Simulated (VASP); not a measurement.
# LiY2P2 (I4/mmm) in VASP: reference runs

Reference runs on LiY2P2: the cell as given.

All numbers are computed with VASP 6.6.1; they aren't measurements. Logs are shortened: lines on timing, memory, paths and dates and some standing lists are left out, and cuts for length are marked.

## (1) Starting point

The structure is tetragonal, space group I4/mmm (No. 139). Conventional cell: a = 4.366 Å, b = 4.366 Å, c = 10.091 Å, α = 90.00°, β = 90.00°, γ = 90.00°. Li (site symmetry 4/mmm) has 8 Y at 3.34 Å and 10 P at 3.37 to 3.69 Å as nearest neighbours. Around Y (site symmetry -4m2) lie 4 P at 2.47 Å. Around P (site symmetry 4mm) lie 4 Y at 2.47 Å and 1 P at 2.72 Å.

The cell was built by a generator and needn't be a form met in nature.

## (2) Single point, PBE

INCAR reads:

```
ALGO     = Normal         # electronic algorithm
EDIFF    = 1E-7           # SCF threshold, eV
ENCUT    = 520            # plane-wave cutoff, eV
GGA      = PE             # functional
ISIF     = 2              # what is computed and relaxed
ISMEAR   = -1             # smearing method
LASPH    = True           # aspherical terms in the spheres
LCHARG   = False          # write CHGCAR
LREAL    = False          # projectors in reciprocal space
LWAVE    = False          # write WAVECAR
NBANDS   = 26             # bands
NELM     = 80             # most SCF steps
PREC     = Accurate       # precision mode
SIGMA    = 0.05           # smearing width, eV
```

KPOINTS reads:

```
k-points
0
Gamma
  9 9 9
```

POSCAR reads:

```
LiY2P2
1.0
   -2.1830928700      2.1830928700      5.0455226100
    2.1830928700     -2.1830928700      5.0455226100
    2.1830928700      2.1830928700     -5.0455226100
Li Y P
1 2 2
Direct
    0.0000000000      0.0000000000      0.0000000000
    0.2500000000      0.7500000000      0.5000000000
    0.7500000000      0.2500000000      0.5000000000
    0.6345484900      0.6345484900      0.0000000000
    0.3654515100      0.3654515100      0.0000000000
```

Potentials or basis: VASP PAW PBE potentials, release 64 (Li_sv, Y_sv, P).

Command:

```console
cat potpaw_PBE.64/Li_sv/POTCAR potpaw_PBE.64/Y_sv/POTCAR potpaw_PBE.64/P/POTCAR > POTCAR
mpirun -np 1 vasp_std > vasp.out
```

OUTCAR:

```text
EDIFF = 1E-7
   ENCUT = 520
   GGA = PE
   ISIF = 2
   ISMEAR = -1
   LASPH = True
   LREAL = False
   NELM = 80
   PREC = Accurate

 ion  position               nearest neighbor table
   1  0.000  0.000  0.000-   3 3.34   2 3.34   2 3.34   3 3.34   2 3.34   3 3.34   3 3.34   2 3.34

   2  0.250  0.750  0.500-   5 2.47   4 2.47   5 2.47   4 2.47   3 3.09   3 3.09   3 3.09   3 3.09
                             1 3.34   1 3.34   1 3.34   1 3.34
   3  0.750  0.250  0.500-   5 2.47   4 2.47   5 2.47   4 2.47   2 3.09   2 3.09   2 3.09   2 3.09
                             1 3.34   1 3.34   1 3.34   1 3.34
   4  0.635  0.635  0.000-   2 2.47   3 2.47   2 2.47   3 2.47   5 2.72
   5  0.365  0.365  0.000-   2 2.47   3 2.47   2 2.47   3 2.47   4 2.72

  LATTYP: Found a body centered tetragonal cell.
 ALAT       =     4.3661857400
 C/A-ratio  =     2.3111809302

  Lattice vectors:

 A1 = (  -2.1830928700,   2.1830928700,   5.0455226100)
 A2 = (   2.1830928700,  -2.1830928700,   5.0455226100)
 A3 = (   2.1830928700,   2.1830928700,  -5.0455226100)

Analysis of symmetry for initial positions (statically):
=====================================================================
 Subroutine PRICEL returns:
 Original cell was already a primitive cell.

 Routine SETGRP: Setting up the symmetry group for a
 body centered tetragonal supercell.

 Subroutine GETGRP returns: Found 16 space group operations
 (whereof 16 operations were pure point group operations)
 out of a pool of 16 trial point group operations.

The static configuration has the point symmetry D_4h.

Analysis of symmetry for dynamics (positions and initial velocities):
=====================================================================
 Subroutine PRICEL returns:
 Original cell was already a primitive cell.

 Routine SETGRP: Setting up the symmetry group for a
 body centered tetragonal supercell.

 Subroutine GETGRP returns: Found 16 space group operations
 (whereof 16 operations were pure point group operations)
 out of a pool of 16 trial point group operations.

The dynamic configuration has the point symmetry D_4h.

 Subroutine INISYM returns: Found 16 space group operations
 (whereof 16 operations are pure point group operations),
 and found     1 'primitive' translations

----------------------------------------------------------------------------------------

                                     Primitive cell

  volume of cell :      96.1857

  direct lattice vectors                    reciprocal lattice vectors
    -2.183092870  2.183092870  5.045522610     0.000000000  0.229032858  0.099097762
     2.183092870 -2.183092870  5.045522610     0.229032858  0.000000000  0.099097762
     2.183092870  2.183092870 -5.045522610     0.229032858  0.229032858  0.000000000

  length of vectors
     5.915157425  5.915157425  5.915157425     0.249552433  0.249552433  0.323901374

  position of ions in fractional coordinates (direct lattice)
     0.000000000  0.000000000  0.000000000
     0.250000000  0.750000000  0.500000000
     0.750000000  0.250000000  0.500000000
     0.634548490  0.634548490  0.000000000
     0.365451510  0.365451510  0.000000000

  ion indices of the primitive-cell ions
   primitive index   ion index
                 1           1
                 2           2
                 3           3
                 4           4
                 5           5

----------------------------------------------------------------------------------------

 KPOINTS: k-points

Automatic generation of k-mesh.
 Grid dimensions read from file:
 generate k-points for:    9    9    9

 Generating k-lattice:

  Cartesian coordinates                     Fractional coordinates (reciprocal lattice)
     0.000000000  0.025448095  0.011010862     0.111111111  0.000000000 -0.000000000
     0.025448095  0.000000000  0.011010862     0.000000000  0.111111111 -0.000000000
     0.025448095  0.025448095  0.000000000     0.000000000  0.000000000  0.111111111

  Length of vectors
     0.027728048  0.027728048  0.035989042

  Shift w.r.t. Gamma in fractional coordinates (k-lattice)
     0.000000000  0.000000000  0.000000000

 Subroutine IBZKPT returns following result:
 ===========================================

 Found     75 irreducible k-points:

 Following reciprocal coordinates:
            Coordinates               Weight
  0.000000  0.000000  0.000000      1.000000
  0.111111  0.000000 -0.000000      8.000000
  0.222222  0.000000 -0.000000      8.000000
  0.333333  0.000000 -0.000000      8.000000
  0.444444  0.000000 -0.000000      8.000000
  0.111111  0.111111 -0.000000      8.000000
[... 16 lines left out ...]
 -0.333333  0.333333  0.000000      4.000000
  0.444444  0.444444 -0.000000      8.000000
 [... further k-points ...]
   k-points           NKPTS =     75   k-points in BZ     NKDIM =     75   number of bands    NBANDS=     26
   number of dos      NEDOS =    301   number of ions     NIONS =      5
   total plane-waves  NPLWV = 110592
   dimension x,y,z NGX =    48 NGY =   48 NGZ =   48
   dimension x,y,z NGXF=    96 NGYF=   96 NGZF=   96
   ions per type =               1   2   2
   NGX,Y,Z   is equivalent  to a cutoff of  13.49, 13.49, 13.49 a.u.
   NGXF,Y,Z  is equivalent  to a cutoff of  26.98, 26.98, 26.98 a.u.
 SYSTEM =  unknown system
   PREC   = accura    normal or accurate (medium, high low for compatibility)
   ISTART =      0    job   : 0-new  1-cont  2-samecut
   ICHARG =      2    charge: 1-file 2-atom 10-const
   ISPIN  =      1    spin polarized calculation?
   LNONCOLLINEAR =      F non collinear calculations
   LSORBIT =      F    spin-orbit coupling
   LASPH  =      T    aspherical Exc in radial PAW
   ENCUT  =  520.0 eV  38.22 Ry    6.18 a.u.  11.00 11.00 11.00*2*pi/ulx,y,z
   NELM   =     80;   NELMIN=  2; NELMDL= -5     # of ELM steps
   EDIFF  = 0.1E-06   stopping-criterion for ELM
   LREAL  =      F    real-space projection
   EDIFFG = 0.1E-05   stopping-criterion for IOM
   NSW    =      0    number of steps for IOM
   IBRION =     -1    ionic relax: 0-MD 1-quasi-New 2-CG
   NFREE  =      0    steps in history (QN), initial steepest desc. (CG)
   ISIF   =      2    stress and relaxation
   ISYM   =      2    0-nonsym 1-usesym 2-fastsym
   POTIM  = 0.5000    time-step for ionic-motion
   TEBEG  =    0.0;   TEEND  =   0.0 temperature during run
   PSTRESS=    0.0 pullay stress
   NELECT =      35.0000    total number of electrons
   NUPDOWN=      -1.0000    fix difference up-down
   EMIN   =  10.00;   EMAX   =-10.00  energy-range for DOS
   EFERMI =   0.00;   METHOD = LEGACY
   ISMEAR =    -1;   SIGMA  =   0.05  broadening in eV -4-tet -1-fermi 0-gaus
   EFERMI_NEDOS =   21; number of points for ismear=-14 and -15
   IALGO  =     38    algorithm
   IMIX   =      4    mixing-type and parameters
     AMIX     =   0.40;   BMIX     =  1.00
     AMIX_MAG =   1.60;   BMIX_MAG =  1.00
  volume/ion in A,a.u.               =      19.24       129.82
  Fermi-wavevector in a.u.,A,eV,Ry     =   1.168765  2.208646 18.585727  1.366012
  Thomas-Fermi vector in A             =   2.305247
   LORBIT       =      0    0 simple, 1 ext, 2 COOP (PROOUT), +10 PAW based schemes
   GGA     = PE    functional components
   LHFCALC =     F    Hartree Fock is set to
   AEXX    =    0.0000 exact exchange contribution
   IVDW    =     0    specifies the selected vdW correction
   LEPSILON=     F    determine dielectric tensor
   LRPA    =     F    only Hartree local field effects (RPA)
 non-spin polarized calculation
  energy-cutoff  :      520.00
  volume of cell :       96.19
 maximum number of plane-waves:      2626
 NGX is ok and might be reduce to    48
   NGX = 21   NGY = 21   NGZ = 21

 number of electron      35.0000000 magnetization

 Free energy of the ion-electron system (eV)
  ---------------------------------------------------
  ext. energy  EPLUGINS =         0.00000000
  ---------------------------------------------------
  free energy    TOTEN  =       -25.88166469 eV

  energy without entropy =      -25.86404644  energy(sigma->0) =      -25.87285557

 E-fermi :   4.8594     XC(G=0):  -9.9273

 val. band max:        4.8481730505   @ k =   0.2222   0.2222  -0.0000
 cond. band min:       4.8778906807   @ k =   0.2222   0.2222   0.1111
 fundamental gap:      0.0297176302
 Fermi energy:         4.8593701758

 k-point     1 :       0.0000    0.0000    0.0000
  band No.  band energies     occupation
      1     -42.2514      2.00000
      2     -36.4539      2.00000
      3     -36.1630      2.00000
      4     -17.2070      2.00000
      5     -17.2070      2.00000
      6     -16.8325      2.00000
[... 18 lines left out ...]
     25      10.2403      0.00000
     26      10.8309      0.00000

 k-point     2 :       0.1111    0.0000   -0.0000
  band No.  band energies     occupation
      1     -42.2514      2.00000
      2     -36.4450      2.00000
      3     -36.1716      2.00000
      4     -17.1923      2.00000
      5     -17.1767      2.00000
      6     -16.8161      2.00000
[... 18 lines left out ...]
     25       9.8460      0.00000
     26      10.8338      0.00000

 k-point     3 :       0.2222    0.0000   -0.0000
  band No.  band energies     occupation
      1     -42.2514      2.00000
      2     -36.4194      2.00000
      3     -36.1965      2.00000
      4     -17.1439      2.00000
      5     -17.0885      2.00000
      6     -16.7706      2.00000
[... 18 lines left out ...]
     25      10.0801      0.00000
     26      10.6895      0.00000

 k-point     4 :       0.3333    0.0000   -0.0000
  band No.  band energies     occupation
      1     -42.2513      2.00000
      2     -36.3803      2.00000
      3     -36.2348      2.00000
      4     -17.0528      2.00000
      5     -16.9506      2.00000
      6     -16.7045      2.00000
[... 18 lines left out ...]
     25      10.2569      0.00000
     26      10.5163      0.00000

 k-point     5 :       0.4444    0.0000   -0.0000
  band No.  band energies     occupation
      1     -42.2513      2.00000
      2     -36.3325      2.00000
      3     -36.2820      2.00000
      4     -16.9136      2.00000
      5     -16.7766      2.00000
      6     -16.7322      2.00000
[... 18 lines left out ...]
     25      10.4693      0.00000
     26      10.6439      0.00000

 k-point     6 :       0.1111    0.1111   -0.0000
  band No.  band energies     occupation
      1     -42.2514      2.00000
      2     -36.4365      2.00000
      3     -36.1797      2.00000
      4     -17.2539      2.00000
      5     -17.0715      2.00000
      6     -16.8026      2.00000
[... 427 lines left out ...]
 k-point    21 :       0.4444    0.3333   -0.0000
  band No.  band energies     occupation
      1     -42.2513      2.00000
      2     -36.3167      2.00000
      3     -36.2915      2.00000
      4     -17.4877      2.00000
      5     -17.3990      2.00000
      6     -16.6130      2.00000
[... 18 lines left out ...]
     25      10.3379      0.00000
     26      10.9247      0.00000

 k-point    22 :      -0.4444    0.3333    0.0000
  band No.  band energies     occupation
      1     -42.2513      2.00000
      2     -36.3168      2.00000
      3     -36.2914      2.00000
      4     -17.4837      2.00000
      5     -17.4030      2.00000
      6     -16.6029      2.00000
[... 18 lines left out ...]
     25      10.0070      0.00000
     26      10.2143      0.00000

 k-point    23 :      -0.3333    0.3333    0.0000
  band No.  band energies     occupation
      1     -42.2513      2.00000
      2     -36.3414      2.00000
      3     -36.2684      2.00000
      4     -17.4780      2.00000
      5     -17.2341      2.00000
      6     -16.6409      2.00000
[... 18 lines left out ...]
     25       9.2695      0.00000
     26      10.1800      0.00000

 k-point    24 :       0.4444    0.4444   -0.0000
  band No.  band energies     occupation
      1     -42.2513      2.00000
      2     -36.3075      2.00000
      3     -36.2989      2.00000
      4     -17.5546      2.00000
      5     -17.5208      2.00000
      6     -16.5976      2.00000
[... 18 lines left out ...]
     25       9.9513      0.00000
     26      10.6391      0.00000

 [... further k-points ...]

------------------------ aborting loop because EDIFF is reached ----------------------------------------

  FORCE on cell =-STRESS in cart. coord.  units (eV):
  Direction    XX          YY          ZZ          XY          YZ          ZX
  --------------------------------------------------------------------------------------
  -------------------------------------------------------------------------------------
  Total       23.1119989     23.1119989     13.5699174      0.0000000      0.0000000      0.0000000
  in kB      384.9794259    384.9794259    226.0357928      0.0000000      0.0000000      0.0000000
  external PRESSURE =     331.9982149 kB  Pullay stress =       0.0000000 kB

 VOLUME and BASIS-vectors are now :
 -----------------------------------------------------------------------------
  energy-cutoff  :      520.00
  volume of cell :       96.19
      direct lattice vectors                 reciprocal lattice vectors
    -2.183092870  2.183092870  5.045522610     0.000000000  0.229032858  0.099097762
     2.183092870 -2.183092870  5.045522610     0.229032858  0.000000000  0.099097762
     2.183092870  2.183092870 -5.045522610     0.229032858  0.229032858  0.000000000

 POSITION                                       TOTAL-FORCE (eV/Angst)
 -----------------------------------------------------------------------------------
      0.00000      0.00000      0.00000         0.000000      0.000000     -0.000000
      2.18309     -0.00000      2.52276         0.000000      0.000000     -0.000000
     -0.00000      2.18309      2.52276         0.000000      0.000000     -0.000000
      0.00000      0.00000      6.40326        -0.000000     -0.000000     -3.953887
      0.00000      0.00000      3.68779        -0.000000     -0.000000      3.953887
 -----------------------------------------------------------------------------------
    total drift:                                0.000000     -0.000000      0.000000

  FREE ENERGIE OF THE ION-ELECTRON SYSTEM (eV)
  ---------------------------------------------------
  free  energy   TOTEN  =       -25.8816646894 eV

  energy  without entropy=      -25.8640464426  energy(sigma->0) =      -25.87285557
```

Run time: 6.7 min. Hardware: 1 thread of AMD EPYC 7R43 (Zen 3), shared host; peak memory 0.4 GiB.

What came out:

```yaml
Free_energy: -25.8817 eV
Largest_force: 3.954 eV/Å
Band_gap_on_the_k_mesh: none (metal or under the smearing width)
```

Forces in eV/Å, atoms in the order of the input:
```
Li   0.000  0.000  0.000
Y    0.000  0.000  0.000
Y    0.000  0.000  0.000
P    0.000  0.000 -3.954
P    0.000  0.000  3.954
```

Caveat: the cutoff is under 1.25 times the usual one of these potentials, so pressure, stress and relaxed cells hold a basis-set (Pulay) error; the pressure on the cell as given is tens of GPa; forces of over 1 eV/Å show positions far from the minimum, so gaps and moduli don't describe the material at rest.
